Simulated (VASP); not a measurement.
Method: SCAN meta-GGA, VASP's PBE PAW potentials (set 64) (plane waves; VASP).

VASP input:

**POSCAR**
```
TiSe2
1
    1.7370210240    -3.0086087341     0.0000000000
    1.7370210240     3.0086087341    -0.0000000000
   -0.0000000000    -0.0000000000     6.0235940244
Ti Se
1 2
Direct
  0.0000000000   0.0000000000   0.0000000000
  0.3333330000   0.6666670000   0.2568250398
  0.6666670000   0.3333330000   0.7431749602
```

### KPOINTS
```
K-points
0
G
 9 9 5
0 0 0
```

**INCAR**
```
# general
SYSTEM   =  TiSe2
PREC     =  Accurate
ENCUT    =  520
LREAL    =  F
LASPH    =  T   # aspherical one-centre terms

# electronic loop
EDIFF    =  1E-6   # SCF stop (eV)
NELM     =  100   # most electronic steps
ALGO     =  Normal
LMAXMIX  =  4
LMIXTAU  =  T

# smearing
ISMEAR   =  1   # Methfessel-Paxton
SIGMA    =  0.1

# functional
METAGGA  =  SCAN

# ions
IBRION   =  2   # conjugate gradients
NSW      =  60   # most ionic steps
ISIF     =  3
EDIFFG   =  -0.02

# output
LWAVE    =  F
LCHARG   =  F
```

POTCAR, in this order: Ti_sv Se (PBE.64 set). Program: vasp_std.

The resulting files:

File OSZICAR:
```
...
       N       E                     dE             d eps       ncg     rms          rms(c)
DAV:   1    -0.600038640336E+02   -0.24239E-02   -0.12190E-01  1616   0.327E+00    0.295E-01
DAV:   2    -0.600040499118E+02   -0.18588E-03   -0.30360E-02  1904   0.141E+00    0.258E-01
DAV:   3    -0.600030500891E+02    0.99982E-03   -0.97838E-03  2128   0.697E-01    0.949E-02
DAV:   4    -0.600029583015E+02    0.91788E-04   -0.95236E-04  2248   0.231E-01    0.349E-02
DAV:   5    -0.600029346034E+02    0.23698E-04   -0.75202E-05  1808   0.978E-02    0.163E-02
DAV:   6    -0.600029243904E+02    0.10213E-04   -0.79946E-05  1624   0.108E-01    0.684E-03
DAV:   7    -0.600029213257E+02    0.30647E-05   -0.42205E-05  1616   0.761E-02    0.580E-03
DAV:   8    -0.600029217614E+02   -0.43576E-06   -0.81113E-06  1648   0.299E-02
   9 F= -.60002922E+02 E0= -.60002962E+02  d E =-.148178E-02
       N       E                     dE             d eps       ncg     rms          rms(c)
DAV:   1    -0.600138322626E+02   -0.10911E-01   -0.10966E+00  1616   0.979E+00    0.882E-01
DAV:   2    -0.600151862759E+02   -0.13540E-02   -0.26110E-01  1872   0.420E+00    0.738E-01
DAV:   3    -0.600069312531E+02    0.82550E-02   -0.78377E-02  2104   0.200E+00    0.283E-01
DAV:   4    -0.600058106240E+02    0.11206E-02   -0.84572E-03  2256   0.685E-01    0.106E-01
DAV:   5    -0.600056696184E+02    0.14101E-03   -0.66226E-04  1824   0.287E-01    0.481E-02
DAV:   6    -0.600056335738E+02    0.36045E-04   -0.71852E-04  1624   0.323E-01    0.200E-02
DAV:   7    -0.600056729368E+02   -0.39363E-04   -0.36158E-04  1632   0.222E-01    0.172E-02
DAV:   8    -0.600056975947E+02   -0.24658E-04   -0.71150E-05  1616   0.888E-02    0.709E-03
DAV:   9    -0.600056862639E+02    0.11331E-04   -0.13021E-05  1744   0.415E-02    0.280E-03
DAV:  10    -0.600056841239E+02    0.21400E-05   -0.48449E-06  1648   0.256E-02    0.156E-03
DAV:  11    -0.600056833049E+02    0.81900E-06   -0.68987E-07   864   0.109E-02
  10 F= -.60005683E+02 E0= -.60005732E+02  d E =-.424333E-02
       N       E                     dE             d eps       ncg     rms          rms(c)
DAV:   1    -0.600350244748E+02   -0.29340E-01   -0.43666E+00  1616   0.194E+01    0.178E+00
DAV:   2    -0.600415653367E+02   -0.65409E-02   -0.10458E+00  1856   0.847E+00    0.145E+00
DAV:   3    -0.600091436645E+02    0.32422E-01   -0.28842E-01  2064   0.393E+00    0.547E-01
DAV:   4    -0.600052007113E+02    0.39430E-02   -0.27084E-02  2240   0.124E+00    0.199E-01
DAV:   5    -0.600048241395E+02    0.37657E-03   -0.22816E-03  1880   0.539E-01    0.910E-02
DAV:   6    -0.600047031013E+02    0.12104E-03   -0.30153E-03  1632   0.638E-01    0.355E-02
DAV:   7    -0.600050309047E+02   -0.32780E-03   -0.13070E-03  1608   0.414E-01    0.301E-02
DAV:   8    -0.600051324319E+02   -0.10153E-03   -0.19047E-04  1696   0.144E-01    0.136E-02
DAV:   9    -0.600050996621E+02    0.32770E-04   -0.43908E-05  1680   0.753E-02    0.600E-03
DAV:  10    -0.600051080643E+02   -0.84022E-05   -0.20537E-05  1712   0.515E-02    0.296E-03
DAV:  11    -0.600051050600E+02    0.30043E-05   -0.30180E-06  1752   0.222E-02    0.129E-03
DAV:  12    -0.600051037437E+02    0.13163E-05   -0.93300E-07   880   0.133E-02    0.564E-04
DAV:  13    -0.600051043816E+02   -0.63792E-06   -0.38508E-07   848   0.843E-03
  11 F= -.60005104E+02 E0= -.60005177E+02  d E =-.366440E-02
       N       E                     dE             d eps       ncg     rms          rms(c)
DAV:   1    -0.600196282870E+02   -0.14525E-01   -0.15210E+00  1616   0.114E+01    0.101E+00
DAV:   2    -0.600178490555E+02    0.17792E-02   -0.33883E-01  1856   0.474E+00    0.821E-01
DAV:   3    -0.600077273239E+02    0.10122E-01   -0.10766E-01  2096   0.233E+00    0.317E-01
DAV:   4    -0.600061346556E+02    0.15927E-02   -0.10504E-02  2128   0.780E-01    0.110E-01
DAV:   5    -0.600060920632E+02    0.42592E-04   -0.83610E-04  1816   0.323E-01    0.540E-02
DAV:   6    -0.600061329870E+02   -0.40924E-04   -0.67185E-04  1632   0.311E-01    0.228E-02
DAV:   7    -0.600061650691E+02   -0.32082E-04   -0.44043E-04  1600   0.236E-01    0.181E-02
DAV:   8    -0.600062347038E+02   -0.69635E-04   -0.95704E-05  1648   0.989E-02    0.743E-03
DAV:   9    -0.600062381369E+02   -0.34331E-05   -0.14264E-05  1800   0.429E-02    0.281E-03
DAV:  10    -0.600062528568E+02   -0.14720E-04   -0.60346E-06  1664   0.276E-02    0.150E-03
DAV:  11    -0.600062514448E+02    0.14120E-05   -0.66013E-07   856   0.107E-02    0.609E-04
DAV:  12    -0.600062519709E+02   -0.52605E-06   -0.19876E-07   816   0.559E-03
  12 F= -.60006252E+02 E0= -.60006314E+02  d E =-.481199E-02
       N       E                     dE             d eps       ncg     rms          rms(c)
DAV:   1    -0.600063646243E+02   -0.11318E-03   -0.12060E-02  1616   0.102E+00    0.906E-02
DAV:   2    -0.600063601576E+02    0.44667E-05   -0.27148E-03  1848   0.427E-01    0.727E-02
DAV:   3    -0.600062652605E+02    0.94897E-04   -0.81055E-04  2088   0.204E-01    0.284E-02
DAV:   4    -0.600062387909E+02    0.26470E-04   -0.84413E-05  2208   0.683E-02    0.102E-02
DAV:   5    -0.600062408993E+02   -0.21084E-05   -0.65196E-06  1840   0.281E-02    0.482E-03
DAV:   6    -0.600062434036E+02   -0.25043E-05   -0.63769E-06  1600   0.299E-02    0.201E-03
DAV:   7    -0.600062458482E+02   -0.24446E-05   -0.36514E-06  1608   0.216E-02    0.166E-03
DAV:   8    -0.600062472471E+02   -0.13989E-05   -0.67625E-07   824   0.853E-03    0.717E-04
DAV:   9    -0.600062479603E+02   -0.71319E-06   -0.14539E-07   808   0.451E-03
  13 F= -.60006248E+02 E0= -.60006308E+02  d E =-.480798E-02
       N       E                     dE             d eps       ncg     rms          rms(c)
DAV:   1    -0.600068165801E+02   -0.56933E-03   -0.13462E-02  2032   0.139E+00    0.173E-01
DAV:   2    -0.600066478960E+02    0.16868E-03   -0.51569E-03  1808   0.687E-01    0.877E-02
DAV:   3    -0.600064570503E+02    0.19085E-03   -0.18688E-03  2064   0.294E-01    0.411E-02
DAV:   4    -0.600064241426E+02    0.32908E-04   -0.22058E-04  1792   0.134E-01    0.156E-02
DAV:   5    -0.600064319541E+02   -0.78115E-05   -0.17873E-05  1904   0.398E-02    0.839E-03
DAV:   6    -0.600064472813E+02   -0.15327E-04   -0.42626E-05  1960   0.715E-02    0.417E-03
DAV:   7    -0.600064508078E+02   -0.35266E-05   -0.10397E-05  1600   0.435E-02    0.405E-03
DAV:   8    -0.600064524442E+02   -0.16364E-05   -0.17813E-07   800   0.489E-03    0.323E-03
DAV:   9    -0.600064580203E+02   -0.55761E-05   -0.57028E-07   800   0.804E-03    0.145E-03
DAV:  10    -0.600064606027E+02   -0.25824E-05   -0.22842E-07   800   0.514E-03    0.320E-04
DAV:  11    -0.600064606215E+02   -0.18756E-07   -0.44239E-08   800   0.208E-03
  14 F= -.60006461E+02 E0= -.60006528E+02  d E =-.212661E-03
       N       E                     dE             d eps       ncg     rms          rms(c)
DAV:   1    -0.600100067918E+02   -0.35462E-02   -0.12131E-01  2032   0.418E+00    0.516E-01
DAV:   2    -0.600083455608E+02    0.16612E-02   -0.45156E-02  1808   0.204E+00    0.254E-01
DAV:   3    -0.600068557919E+02    0.14898E-02   -0.16136E-02  2064   0.862E-01    0.121E-01
DAV:   4    -0.600066538982E+02    0.20189E-03   -0.19433E-03  1792   0.396E-01    0.468E-02
DAV:   5    -0.600066875544E+02   -0.33656E-04   -0.15876E-04  1896   0.118E-01    0.250E-02
DAV:   6    -0.600067556024E+02   -0.68048E-04   -0.37379E-04  1936   0.211E-01    0.123E-02
DAV:   7    -0.600067668476E+02   -0.11245E-04   -0.92149E-05  1600   0.129E-01    0.119E-02
DAV:   8    -0.600067732824E+02   -0.64348E-05   -0.20165E-06  1592   0.153E-02    0.906E-03
DAV:   9    -0.600067885301E+02   -0.15248E-04   -0.43728E-06  1464   0.244E-02    0.419E-03
DAV:  10    -0.600067954076E+02   -0.68775E-05   -0.11183E-06   888   0.123E-02    0.131E-03
DAV:  11    -0.600067966998E+02   -0.12923E-05   -0.15137E-07   800   0.415E-03    0.859E-04
DAV:  12    -0.600067976744E+02   -0.97462E-06   -0.96851E-08   800   0.380E-03
  15 F= -.60006798E+02 E0= -.60006877E+02  d E =-.549714E-03
```

File OUTCAR:
```
------------------------ aborting loop because EDIFF is reached ----------------------------------------
  FORCE on cell =-STRESS in cart. coord.  units (eV):
  Direction    XX          YY          ZZ          XY          YZ          ZX
  --------------------------------------------------------------------------------------
  Total        0.0048243      0.0048243      0.0346039      0.0000000      0.0000000      0.0000000
  in kB        0.1137550      0.1137550      0.8159490      0.0000000      0.0000000      0.0000000
  external PRESSURE =       0.3478197 kB  Pullay stress =       0.0000000 kB
  volume of cell :       67.95
      direct lattice vectors                 reciprocal lattice vectors
     1.773194519 -3.071263070 -0.000000000     0.281976960 -0.162799470  0.000000000
     1.773194519  3.071263070 -0.000000000     0.281976960  0.162799470 -0.000000000
    -0.000000000  0.000000000  6.238340143     0.000000000 -0.000000000  0.160299050
 POSITION                                       TOTAL-FORCE (eV/Angst)
 -----------------------------------------------------------------------------------
      0.00000      0.00000      0.00000        -0.000000     -0.000000      0.000000
      1.77319      1.02376      1.52155         0.000000      0.000000      0.017050
      1.77319     -1.02376      4.71679        -0.000000     -0.000000     -0.017050
 -----------------------------------------------------------------------------------
    total drift:                                0.000000     -0.000000      0.000000
  FREE ENERGIE OF THE ION-ELECTRON SYSTEM (eV)
  ---------------------------------------------------
  free  energy   TOTEN  =       -60.0067976744 eV

  energy  without entropy=      -60.0070349721  energy(sigma->0) =      -60.00687677

 reached required accuracy - stopping structural energy minimisation
```
(Selected blocks of OUTCAR.)

File CONTCAR:
```
TiSe2
   1.00000000000000
     1.7731945191167655   -3.0712630696463155   -0.0000000000000000
     1.7731945191167655    3.0712630696463155   -0.0000000000000000
    -0.0000000000000000    0.0000000000000000    6.2383401426400242
  Ti              Se
     1     2
Direct
     0.0000000000000000    0.0000000000000000    0.0000000000000000
     0.3333330000000032    0.6666669999999968    0.2439036172472153
     0.6666669999999968    0.3333330000000032    0.7560963827527846
```

OUTCAR:
```
 val. band max:        4.2867319168   @ k =   0.4444   0.0000   0.4000

 cond. band min:       4.3307779478   @ k =   0.0000   0.4444   0.2000


 Fermi energy:         4.2966905262

 k-point     1 :       0.0000    0.0000    0.0000
  band No.  band energies     occupation
      1     -56.1073      2.00000
      2     -31.2177      2.00000
      3     -31.2017      2.00000
      4     -31.2015      2.00000
      5     -10.2864      2.00000
      6      -8.9673      2.00000
      7      -1.1422      2.00000
      8       1.6204      2.00000
      9       1.6204      2.00000
     10       3.9616      2.00002
     11       4.5177     -0.00766
     12       4.5177     -0.00766
     13       4.7223     -0.00000
     14       4.7223     -0.00000
     15       5.0264     -0.00000
     16       7.6867      0.00000

 k-point     2 :       0.1111    0.0000    0.0000
  band No.  band energies     occupation
      1     -56.1064      2.00000
      2     -31.2155      2.00000
      3     -31.2118      2.00000
      4     -31.2039      2.00000
      5     -10.1519      2.00000
      6      -8.9199      2.00000
      7      -0.9663      2.00000
      8       1.3016      2.00000
      9       1.6546      2.00000
     10       3.3009      2.00000
     11       3.8503      2.00000
     12       4.0024      2.00026
     13       4.8329     -0.00000
     14       5.3044     -0.00000
     15       5.3474     -0.00000
     16       7.2920      0.00000

 k-point     3 :       0.2222    0.0000    0.0000
  band No.  band energies     occupation
      1     -56.1043      2.00000
      2     -31.2378      2.00000
      3     -31.2098      2.00000
      4     -31.2096      2.00000
      5      -9.7808      2.00000
      6      -8.7986      2.00000
      7      -0.4713      2.00000
      8       0.6925      2.00000
      9       1.6146      2.00000
     10       1.7139      2.00000
     11       3.2183      2.00000
     12       3.5628      2.00000
     13       4.6740     -0.00000
...
```

Energy and stress use the plane-wave basis of the starting cell.

The compound is TiSe2 in the 1T layered structure. This run relaxes it. Symmetry was kept, so distortions that lower it aren't found. The start is the result of an earlier pass.
